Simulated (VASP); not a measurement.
Computed with PBE GGA with D3 dispersion (Becke-Johnson damping), VASP's PBE PAW potentials (set 64) (plane waves; VASP 6.6.1).

VASP ran on this input.

**INCAR**
```
LWAVE=.FALSE.
ALGO=Normal   # blocked Davidson
GGA=PE   # PBE
LORBIT=11
NELMIN=4
IDIPOL=3
ISMEAR=1
PREC=Normal
ENCUT=350   # plane-wave cut-off (eV)
EDIFF=1E-6   # SCF stop (eV)
LCHARG=.FALSE.
LVHAR=.TRUE.
SYSTEM=WS2 on Ru
NELM=100   # most electronic steps
LDIPOL=.TRUE.
DIPOL=0.5 0.5 0.5
LREAL=Auto   # projection in real space or not
IVDW=12   # D3, Becke-Johnson
LASPH=.TRUE.   # aspherical one-centre terms
SIGMA=0.1   # width (eV)
SYMPREC=1E-4
LMAXMIX=6   # l cut-off of mixed one-centre charges
```

File POSCAR:
```
WS2 on Ru
1
    5.4559600000     0.0000000000     0.0000000000
   -2.7279800000     4.7250000000     0.0000000000
    0.0000000000     0.0000000000    27.4739200000
Ru W S
16 3 6
Direct
  0.3333330000   0.1666670000   0.2861877262
  0.3333330000   0.1666670000   0.4373953935
  0.1650482200   0.3324909155   0.3605056563
  0.1504639771   0.3175520274   0.5125498886
  0.3347589554   0.6652581657   0.2865354550
  0.3345777315   0.6632128739   0.4377871728
  0.1675090845   0.8325563045   0.3605056563
  0.1824479726   0.8329109497   0.5125498886
  0.8304982103   0.1652410446   0.2865354550
  0.8286341425   0.1654222685   0.4377871728
  0.6674436955   0.3349517800   0.3605056563
  0.6670890503   0.3495360229   0.5125498886
  0.8347418343   0.6695017897   0.2865354550
  0.8367871261   0.6713658575   0.4377871728
  0.6666670000   0.8333330000   0.3601259982
  0.6666670000   0.8333330000   0.5114375656
  0.6671915479   0.1671247095   0.6533601498
  0.9999331616   0.8328084521   0.6533601498
  0.3328752905   0.5000668384   0.6533601498
  0.6662673411   0.5000309885   0.7106315505
  0.6660626121   0.4977869111   0.5948218992
  0.9999690115   0.1662363526   0.7106315505
  0.0022130889   0.1682757010   0.5948218992
  0.3337636474   0.8337326589   0.7106315505
  0.3317242990   0.8339373879   0.5948218992
```

File KPOINTS:
```
Regular mesh
0
Gamma
  5 5 1
```

POTCAR, in this order: Ru W S (PBE.64 set). Program: vasp_std. Read from the step before: WAVECAR.

Output of the run:

**OSZICAR**
```
       N       E                     dE             d eps       ncg     rms          rms(c)
DAV:   1    -0.211589013283E+03   -0.21159E+03   -0.15138E-02  2052   0.485E-01    0.437E-01
DAV:   2    -0.212623044030E+03   -0.10340E+01   -0.37805E+00  2060   0.709E+00    0.718E+00
DAV:   3    -0.211573733107E+03    0.10493E+01   -0.30328E+00  2068   0.629E+00    0.310E-01
DAV:   4    -0.211585319770E+03   -0.11587E-01   -0.13628E-01  1532   0.643E-01    0.277E-01
DAV:   5    -0.211584788570E+03    0.53120E-03   -0.10087E-02  1492   0.336E-01    0.124E-01
DAV:   6    -0.211584533249E+03    0.25532E-03   -0.17431E-03  1524   0.178E-01    0.818E-02
DAV:   7    -0.211584501946E+03    0.31304E-04   -0.26761E-04  1380   0.512E-02    0.552E-02
DAV:   8    -0.211584489796E+03    0.12150E-04   -0.52053E-05  1596   0.251E-02    0.434E-02
DAV:   9    -0.211584476941E+03    0.12854E-04   -0.18063E-05  1460   0.161E-02    0.356E-02
DAV:  10    -0.211584468962E+03    0.79796E-05   -0.12778E-05  1388   0.138E-02    0.287E-02
DAV:  11    -0.211584461796E+03    0.71653E-05   -0.18172E-05  1444   0.156E-02    0.143E-02
DAV:  12    -0.211584459975E+03    0.18214E-05   -0.48458E-06  1092   0.880E-03    0.977E-03
DAV:  13    -0.211584459401E+03    0.57391E-06   -0.24629E-06   892   0.632E-03
   1 F= -.22368577E+03 E0= -.22368776E+03  d E =0.596854E-02
```

OUTCAR:
```
------------------------ aborting loop because EDIFF is reached ----------------------------------------
 Edisp (eV)  -12.10131
  FORCE on cell =-STRESS in cart. coord.  units (eV):
  Direction    XX          YY          ZZ          XY          YZ          ZX
  --------------------------------------------------------------------------------------
  Total     -16.04798   -16.04798    -2.09674     0.00000    -0.00000     0.00000
  in kB     -36.30256   -36.30256    -4.74308     0.00000    -0.00000     0.00000
  external pressure =      -25.78 kB  Pullay stress =        0.00 kB
  volume of cell :      708.26
      direct lattice vectors                 reciprocal lattice vectors
     5.455960000  0.000000000  0.000000000     0.183285801  0.105820106  0.000000000
    -2.727980000  4.725000000  0.000000000     0.000000000  0.211640212  0.000000000
     0.000000000  0.000000000 27.473920000     0.000000000  0.000000000  0.036398155
 POSITION                                       TOTAL-FORCE (eV/Angst)
 -----------------------------------------------------------------------------------
      1.36399      0.78750      7.86270         0.000000     -0.000000      0.006350
      1.36399      0.78750     12.01697         0.000000     -0.000000      0.027205
     -0.00653      1.57102      9.90450         0.009965      0.006992      0.033593
     -0.04535      1.50043     14.08175         0.019414      0.028759     -0.011395
      0.01162      3.14334      7.87225        -0.013515      0.029736      0.006819
      0.01621      3.13368     12.02773        -0.022060     -0.012538     -0.000164
     -1.35727      3.93383      9.90450        -0.011038      0.005134      0.033593
     -1.27674      3.93550     14.08175        -0.034613      0.002434     -0.011395
      4.08039      0.78076      7.87225         0.032509     -0.003164      0.006819
      4.06973      0.78162     12.02773         0.000172      0.025374     -0.000164
      2.72780      1.58265      9.90450         0.001073     -0.012126      0.033593
      2.68608      1.65156     14.08175         0.015199     -0.031193     -0.011395
      2.72793      3.16340      7.87225        -0.018994     -0.026572      0.006819
      2.73400      3.17220     12.02773         0.021888     -0.012836     -0.000164
      1.36399      3.93750      9.89407         0.000000     -0.000000      0.025885
      1.36399      3.93750     14.05119         0.000000     -0.000000      0.016573
      3.18426      0.78966     17.95036         0.011692     -0.017127     -0.062790
      3.18371      3.93502     17.95036        -0.020679     -0.001562     -0.062790
      0.45198      2.36282     17.95036         0.008987      0.018689     -0.062790
      2.27105      2.36265     19.52383         0.004237     -0.008083     -0.003689
      2.27606      2.35204     16.34209        -0.003065      0.008069      0.012288
      5.00230      0.78547     19.52383         0.004882      0.007711     -0.003689
     -0.44698      0.79510     16.34209        -0.005455     -0.006689      0.012288
     -0.45340      3.93939     19.52383        -0.009118      0.000372     -0.003689
     -0.46509      3.94035     16.34209         0.008520     -0.001380      0.012288
 -----------------------------------------------------------------------------------
    total drift:                               -0.000010      0.000030     -0.009158
  FREE ENERGIE OF THE ION-ELECTRON SYSTEM (eV)
  ---------------------------------------------------
  free  energy   TOTEN  =      -223.6857711492 eV

  energy  without entropy=     -223.6917396862  energy(sigma->0) =     -223.68776066

 total charge

# of ion       s       p       d       tot
------------------------------------------
    1        0.606   0.590   6.563   7.758
    2        0.640   0.828   6.602   8.071
    3        0.642   0.834   6.606   8.081
    4        0.600   0.706   6.655   7.961
    5        0.611   0.596   6.571   7.778
    6        0.641   0.832   6.612   8.085
    7        0.642   0.834   6.606   8.081
    8        0.600   0.706   6.655   7.961
    9        0.611   0.596   6.571   7.778
   10        0.641   0.832   6.612   8.085
   11        0.642   0.834   6.606   8.081
   12        0.600   0.706   6.655   7.961
   13        0.611   0.596   6.571   7.778
   14        0.641   0.832   6.612   8.085
   15        0.645   0.841   6.606   8.092
   16        0.601   0.635   6.663   7.898
   17        0.560   0.699   4.287   5.546
   18        0.560   0.699   4.287   5.546
   19        0.560   0.699   4.287   5.546
   20        1.359   2.358   0.000   3.718
   21        1.339   2.355   0.000   3.694
   22        1.359   2.358   0.000   3.718
   23        1.339   2.355   0.000   3.694
   24        1.359   2.358   0.000   3.718
   25        1.339   2.355   0.000   3.694
--------------------------------------------------
tot         19.751  28.033 118.624 166.408
```
(Selected blocks of OUTCAR.)

File OUTCAR:
```
 val. band max:        3.2606421779   @ k =   0.0000   0.0000   0.0000

 cond. band min:       3.2955701384   @ k =   0.0000   0.0000   0.0000


 Fermi energy:         3.2948988288

 k-point     1 :       0.0000    0.0000    0.0000
  band No.  band energies     occupation
      1     -13.0760      2.00000
      2     -11.5509      2.00000
      3     -10.8032      2.00000
      4     -10.8032      2.00000
      5     -10.1988      2.00000
      6     -10.1988      2.00000
      7      -5.1700      2.00000
      8      -4.1475      2.00000
      9      -4.0550      2.00000
     10      -4.0353      2.00000
     11      -3.7423      2.00000
     12      -3.7423      2.00000
     13      -3.3348      2.00000
     14      -3.3348      2.00000
     15      -3.0063      2.00000
     16      -2.8846      2.00000
     17      -2.8627      2.00000
     18      -2.7856      2.00000
     19      -2.7856      2.00000
     20      -2.7797      2.00000
     21      -2.6942      2.00000
     22      -2.6942      2.00000
     23      -2.6893      2.00000
     24      -2.6263      2.00000
     25      -2.5408      2.00000
     26      -2.5254      2.00000
     27      -2.5254      2.00000
     28      -2.3816      2.00000
     29      -1.9269      2.00000
     30      -1.9269      2.00000
     31      -1.8239      2.00000
     32      -1.7176      2.00000
     33      -1.7176      2.00000
     34      -1.3315      2.00000
     35      -1.2756      2.00000
     36      -1.2756      2.00000
     37      -1.2149      2.00000
     38      -1.1392      2.00000
     39      -1.1392      2.00000
     40      -1.0516      2.00000
     41      -0.8610      2.00000
     42      -0.8610      2.00000
     43      -0.7252      2.00000
     44      -0.7252      2.00000
     45      -0.4472      2.00000
     46      -0.3177      2.00000
     47      -0.3177      2.00000
     48       0.3127      2.00000
     49       0.3127      2.00000
     50       0.3185      2.00000
     51       0.3480      2.00000
...
```

This is a single-point run: its SCF cycle converged, but the geometry is not fully relaxed, and forces of up to 0.07 eV/Å remain. The stack is a metal; the small gap between the printed band edges comes from the coarse 5×5 mesh.  Unless said otherwise, spin-orbit coupling is left out, though it shifts the bands of the heavy elements here.

The cell is a stack of two materials on one in-plane lattice, which leaves it strained.
